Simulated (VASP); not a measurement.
# PbO (P6_3/mmc) in VASP: further runs, part 2 of 2

VASP 6.6.1.

**5. Single point, PBE+D4 (cell and atoms relaxed tightly for phonons)**

Input file INCAR:

```
PREC     = Accurate       # precision mode
ENCUT    = 520            # plane-wave cutoff, eV
EDIFF    = 1E-7           # SCF threshold, eV
ISMEAR   = 0              # smearing method
SIGMA    = 0.01           # smearing width, eV
LREAL    = False          # projectors in reciprocal space
LASPH    = True           # aspherical terms in the spheres
NELM     = 100            # most SCF steps
ALGO     = Normal         # electronic algorithm
ISIF     = 2              # what is computed and relaxed
LWAVE    = False          # write WAVECAR
LCHARG   = False          # write CHGCAR
GGA      = PE             # functional
IVDW     = 13             # dispersion correction
NBANDS   = 28             # bands
```

Input file KPOINTS:

```
Automatic mesh
0
Gamma
  9 9 6
```

Input file POSCAR:

```
PbO
1.0
    4.2951615480     -0.0000003505      0.0000000000
   -2.1475804705      3.7197191892      0.0000000000
    0.0000000000      0.0000000000      5.5884089900
Pb O
2 2
Direct
    0.3333333333      0.6666666667      0.2500000000
    0.6666666667      0.3333333333      0.7500000000
    0.6666666667      0.3333333333      0.2500000000
    0.3333333333      0.6666666667      0.7500000000
```

Potentials or basis: VASP PAW PBE potentials, release 64 (Pb_d, O).

The run is started by

```sh
$ cat potpaw_PBE.64/Pb_d/POTCAR potpaw_PBE.64/O/POTCAR > POTCAR
$ mpirun -np 1 vasp_std > vasp.out
```

OUTCAR:

```text
PREC = Accurate
   ENCUT = 520
   EDIFF = 1E-7
   ISMEAR = 0
   LREAL = False
   LASPH = True
   NELM = 100
   ISIF = 2
   GGA = PE
   IVDW = 13

 ion  position               nearest neighbor table
   1  0.333  0.667  0.250-   3 2.48   3 2.48   3 2.48   4 2.79   4 2.79   2 3.74   2 3.74   2 3.74
                             2 3.74   2 3.74   2 3.74
   2  0.667  0.333  0.750-   4 2.48   4 2.48   4 2.48   3 2.79   3 2.79   1 3.74   1 3.74   1 3.74
                             1 3.74   1 3.74   1 3.74
   3  0.667  0.333  0.250-   1 2.48   1 2.48   1 2.48   2 2.79   2 2.79
   4  0.333  0.667  0.750-   2 2.48   2 2.48   2 2.48   1 2.79   1 2.79

  LATTYP: Found a hexagonal cell.
 ALAT       =     4.2951615480
 C/A-ratio  =     1.3010940165

  Lattice vectors:

 A1 = (   4.2951615480,  -0.0000003505,   0.0000000000)
 A2 = (  -2.1475804705,   3.7197191892,   0.0000000000)
 A3 = (   0.0000000000,   0.0000000000,   5.5884089900)

Analysis of symmetry for initial positions (statically):
=====================================================================
 Subroutine PRICEL returns:
 Original cell was already a primitive cell.

 Routine SETGRP: Setting up the symmetry group for a
 hexagonal supercell.

 Subroutine GETGRP returns: Found 24 space group operations
 (whereof 12 operations were pure point group operations)
 out of a pool of 24 trial point group operations.

The static configuration has the point symmetry D_3d.
 The point group associated with its full space group is D_6h.

Analysis of symmetry for dynamics (positions and initial velocities):
=====================================================================
 Subroutine PRICEL returns:
 Original cell was already a primitive cell.

 Routine SETGRP: Setting up the symmetry group for a
 hexagonal supercell.

 Subroutine GETGRP returns: Found 24 space group operations
 (whereof 12 operations were pure point group operations)
 out of a pool of 24 trial point group operations.

The dynamic configuration has the point symmetry D_3d.
 The point group associated with its full space group is D_6h.

 Subroutine INISYM returns: Found 24 space group operations
[... 125 lines left out ...]
   LORBIT       =      0    0 simple, 1 ext, 2 COOP (PROOUT), +10 PAW based schemes
   GGA     = PE    functional components
   LHFCALC =     F    Hartree Fock is set to
   AEXX    =    0.0000 exact exchange contribution
   IVDW    =    13    specifies the selected vdW correction
   LEPSILON=     F    determine dielectric tensor
   LRPA    =     F    only Hartree local field effects (RPA)
 non-spin polarized calculation
 Gauss-broadening in eV      SIGMA  =   0.01
  energy-cutoff  :      520.00
  volume of cell :       89.28
 maximum number of plane-waves:      2428
 NGX is ok and might be reduce to    32
   NGX = 15   NGY = 15   NGZ = 21

 number of electron      40.0000000 magnetization

 Free energy of the ion-electron system (eV)
  ---------------------------------------------------
  ext. energy  EPLUGINS =         0.00000000
  ---------------------------------------------------
  free energy    TOTEN  =       -20.74197302 eV

  energy without entropy =      -20.74197302  energy(sigma->0) =      -20.74197302

 E-fermi :   4.5531     XC(G=0):  -9.2673

 val. band max:        4.4312834963   @ k =   0.3333   0.3333   0.5000
 cond. band min:       5.7605610986   @ k =   0.3333   0.3333   0.5000
 fundamental gap:      1.3292776023
 Fermi energy:         4.5530853682

 k-point     1 :       0.0000    0.0000    0.0000
  band No.  band energies     occupation
      1     -13.1381      2.00000
      2     -12.8901      2.00000
      3     -11.9952      2.00000
      4     -11.9952      2.00000
      5     -11.9206      2.00000
      6     -11.9206      2.00000
[... 733 lines left out ...]
     27      11.5929      0.00000
     28      14.5853      0.00000

 [... further k-points ...]

------------------------ aborting loop because EDIFF is reached ----------------------------------------

  DFT-D4 for vdW energy calculation

  Edisp (eV):   -1.09977

  FORCE on cell =-STRESS in cart. coord.  units (eV):
  Direction    XX          YY          ZZ          XY          YZ          ZX
  --------------------------------------------------------------------------------------
  -------------------------------------------------------------------------------------
  Total      -0.01413    -0.01413    -0.05365     0.00000     0.00000    -0.00000
  in kB      -0.25354    -0.25354    -0.96270     0.00000     0.00000    -0.00000
  external pressure =       -0.49 kB  Pullay stress =        0.00 kB

 VOLUME and BASIS-vectors are now :
 -----------------------------------------------------------------------------
  energy-cutoff  :      520.00
  volume of cell :       89.28
      direct lattice vectors                 reciprocal lattice vectors
     4.295161548 -0.000000351  0.000000000     0.232820125  0.134418736  0.000000000
    -2.147580470  3.719719189  0.000000000     0.000000022  0.268837511  0.000000000
     0.000000000  0.000000000  5.588408990     0.000000000  0.000000000  0.178941806

 POSITION                                       TOTAL-FORCE (eV/Angst)
 -----------------------------------------------------------------------------------
      0.00000      2.47981      1.39710         0.000000      0.000000      0.000000
      2.14758      1.23991      4.19131        -0.000000     -0.000000      0.000000
      2.14758      1.23991      1.39710         0.000000      0.000000      0.000000
      0.00000      2.47981      4.19131        -0.000000     -0.000000      0.000000
 -----------------------------------------------------------------------------------
    total drift:                                0.000000     -0.000000      0.000000

  FREE ENERGIE OF THE ION-ELECTRON SYSTEM (eV)
  ---------------------------------------------------
  free  energy   TOTEN  =       -21.8417479392 eV

  energy  without entropy=      -21.8417479392  energy(sigma->0) =      -21.84174794
```

Wall time 46 s (1 thread of Intel Xeon 6975P-C (Granite Rapids), shared host); peak memory 0.25 GiB.

What came out:

| Item | Value |
| --- | --- |
| Free energy | -21.8417 eV |
| Pressure | 0.0 GPa |
| Band gap on the k mesh | 1.33 eV, direct |
| Dispersion energy per atom | -0.275 eV |

Levels at points of the mesh, in eV from the valence-band top:
```
           k point  band 16  band 17  band 18  band 19  band 20  band 21  band 22  band 23  band 24  band 25
(0.00, 0.00, 0.00)    -2.87    -2.87    -2.21    -2.21    -1.97     3.54     4.32     4.32     4.81     4.81
(0.00, 0.00, 0.50)    -2.51    -2.51    -2.51    -1.58    -1.58     3.00     3.00     4.32     4.32     4.32
```

Caveat: spin-orbit coupling is left out, which as a rule narrows the gap of such compounds by several tenths of an eV; an odd mesh through Γ misses points on the zone boundary, where band edges often lie.

**6. Relaxation of cell and atoms, PBE+D4**

Input file INCAR:

```
SYSTEM = PbO
PREC = Accurate
ENCUT = 600
EDIFF = 1E-6
ISMEAR = 0
SIGMA = 0.02
LREAL = .False.
LASPH = .True.
NELM = 60
ALGO = Normal
ISIF = 3
LWAVE = .False.
LCHARG = .False.
GGA = PE
IVDW = 13
IBRION = 2
NSW = 100
EDIFFG = -0.005
```

Input file KPOINTS:

```
regular mesh
0
Gamma
  9 9 6
  0 0 0
```

Input file POSCAR:

```
PbO
1.0
    4.2827687627     -0.0000003495      0.0000000000
   -2.1413840787      3.7089867218      0.0000000000
    0.0000000000      0.0000000000      5.6094489230
Pb O
2 2
Direct
    0.3333333333      0.6666666667      0.2500000000
    0.6666666667      0.3333333333      0.7500000000
    0.6666666667      0.3333333333      0.2500000000
    0.3333333333      0.6666666667      0.7500000000
```

Potentials or basis: VASP PAW PBE potentials, release 64 (Pb_d, O).

The run is started by

```sh
$ cat potpaw_PBE.64/Pb_d/POTCAR potpaw_PBE.64/O/POTCAR > POTCAR
$ mpirun -np 1 vasp_std > vasp.out
```

Wall time 3.2 min (1 thread of Intel Xeon 6975P-C (Granite Rapids), shared host); peak memory 0.32 GiB.

The run converged. Its results:

- Free energy: -21.8446 eV
- Relaxed volume: 22.32 Å³/atom
- Relaxed cell: a = 4.296 Å, b = 4.296 Å, c = 5.586 Å, α = 90.00°, β = 90.00°, γ = 120.00°
- Space group after relaxing (to 0.05 Å): P6_3/mmc (No. 194)
- Energy gained by relaxing: 0.2 meV/atom
- Ionic steps: 6
- Pressure after relaxing: 0.0 GPa
- Band gap on the k mesh: 1.33 eV, direct
- Dispersion energy per atom: -0.275 eV

The path:
```csv
step,energy change (eV),largest force (eV/Å),pressure (GPa),volume (Å³)
1,0.0000,0.0000,-0.01,89.10
2,-0.0004,0.0000,0.45,89.09
3,-0.0004,0.0000,0.51,89.09
4,-0.0005,0.0000,0.41,89.13
5,-0.0007,0.0000,0.13,89.24
6,-0.0007,0.0000,0.00,89.29
```

Final structure:
```xyz
4
Lattice="4.2963 0.0000 0.0000 -2.1481 3.7207 0.0000 0.0000 0.0000 5.5858" Properties=species:S:1:pos:R:3 pbc="T T T"
Pb    0.0000    2.4804    1.3964
Pb    2.1481    1.2402    4.1893
O     2.1481    1.2402    1.3964
O     0.0000    2.4804    4.1893
```

Levels at points of the mesh, in eV from the valence-band top:
```tsv
k point	band 17	band 18	band 19	band 20	band 21	band 22	band 23	band 24
(0.00, 0.00, 0.00)	-2.87	-2.21	-2.21	-1.97	3.55	4.32	4.32	4.81
(0.00, 0.00, 0.50)	-2.51	-2.51	-1.57	-1.57	3.00	3.00	4.32	4.32
```

Caveat: spin-orbit coupling is left out, which as a rule narrows the gap of such compounds by several tenths of an eV; an odd mesh through Γ misses points on the zone boundary, where band edges often lie. Expect the measured gap to be larger: semilocal functionals such as PBE lack the derivative discontinuity.

**7. Relaxation of cell and atoms, PBE+D4 (cell and atoms relaxed tightly for phonons)**

Input file INCAR:

```
SYSTEM = PbO
PREC = Accurate
ENCUT = 600
EDIFF = 1E-6
ISMEAR = 0
SIGMA = 0.01
LREAL = .FALSE.
LASPH = .TRUE.
NELM = 80
ALGO = Normal
ISIF = 3
LWAVE = .FALSE.
LCHARG = .FALSE.
GGA = PE
IVDW = 13
IBRION = 2
NSW = 80
EDIFFG = -0.001
```

Input file KPOINTS:

```
regular mesh
0
G
  9 9 6
  0 0 0
```

Input file POSCAR:

```
PbO
1.0
    4.2944668032     -0.0000003504      0.0000000000
   -2.1472330981      3.7191175225      0.0000000000
    0.0000000000      0.0000000000      5.5895660077
Pb O
2 2
Direct
    0.3333333333      0.6666666667      0.2500000000
    0.6666666667      0.3333333333      0.7500000000
    0.6666666667      0.3333333333      0.2500000000
    0.3333333333      0.6666666667      0.7500000000
```

The run is started by

```sh
$ cat potpaw_PBE.64/Pb_d/POTCAR potpaw_PBE.64/O/POTCAR > POTCAR
$ mpirun -np 1 vasp_std > vasp.out
```

It took 5 min on 1 thread of Intel Xeon 6975P-C (Granite Rapids), shared host; peak memory 0.32 GiB.

Results (log left out):

```yaml
Free_energy: -21.8447 eV
Relaxed_volume: 22.32 Å³/atom
Relaxed_cell: a = 4.296 Å, b = 4.296 Å, c = 5.586 Å, α = 90.00°, β = 90.00°, γ = 120.00°
Space_group_after_relaxing_to_0.05_Å: P6_3/mmc (No. 194)
Energy_gained_by_relaxing: 0.0 meV/atom
Ionic_steps: 16
Pressure_after_relaxing: 0.0 GPa
Band_gap_on_the_k_mesh: 1.33 eV, direct
Dispersion_energy_per_atom: -0.275 eV
```

Final structure:
```
Pb O
1.0
     4.29598    0.00000    0.00000
    -2.14799    3.72043    0.00000
     0.00000    0.00000    5.58625
Pb O
2 2
Direct
  0.33333 0.66667 0.25000
  0.66667 0.33333 0.75000
  0.66667 0.33333 0.25000
  0.33333 0.66667 0.75000
```

Levels at points of the mesh, in eV from the valence-band top:
| k point | band 16 | band 17 | band 18 | band 19 | band 20 | band 21 | band 22 | band 23 | band 24 |
| --- | --- | --- | --- | --- | --- | --- | --- | --- | --- |
| (0.00, 0.00, 0.00) | -2.87 | -2.87 | -2.21 | -2.21 | -1.97 | 3.55 | 4.32 | 4.32 | 4.81 |
| (0.00, 0.00, 0.50) | -2.51 | -2.51 | -2.51 | -1.57 | -1.57 | 3.00 | 3.00 | 4.32 | 4.32 |

Caveat: spin-orbit coupling is left out, which as a rule narrows the gap of such compounds by several tenths of an eV; an odd mesh through Γ misses points on the zone boundary, where band edges often lie.

**8. The runs side by side**

| task | cell | k mesh | cutoff (eV) | smearing | gap on the mesh (eV) | pressure (GPa) | relaxed volume (Å³/atom) |
| --- | --- | --- | --- | --- | --- | --- | --- |
| single point | strain hydro of +0.005 | 6 × 6 × 4 | 520 | gaussian 0.01 eV | 1.34 | -4.1 | - |
| single point | strain xx of -0.005, ions relaxed | 6 × 6 × 4 | 520 | gaussian 0.01 eV | 1.32 | 1.7 | - |
| single point | P6_3/mmc, 22.32 Å³/atom | 9 × 9 × 6 | 520 | gaussian 0.02 eV | 1.33 | 0.0 | - |
| single point | cell and atoms relaxed tightly for phonons | 9 × 9 × 6 | 520 | gaussian 0.01 eV | 1.33 | 0.0 | - |
| relaxation of cell and atoms | relaxed | 9 × 9 × 6 | 600 | gaussian 0.02 eV | 1.33 | 0.0 | 22.32 |
| relaxation of cell and atoms | relaxed from: cell and atoms relaxed tightly for phonons | 9 × 9 × 6 | 600 | gaussian 0.01 eV | 1.33 | 0.0 | 22.32 |

Alike in all rows: level PBE+D4; potentials or basis VASP PAW PBE potentials, release 64 (Pb_d, O); no spin polarisation.

Caveats: spin-orbit coupling is left out, which as a rule narrows the gap of such compounds by several tenths of an eV; an odd mesh through Γ misses points on the zone boundary, where band edges often lie (some runs).

Total energies depend on the potentials used, so only differences within one code and one set of settings carry meaning.
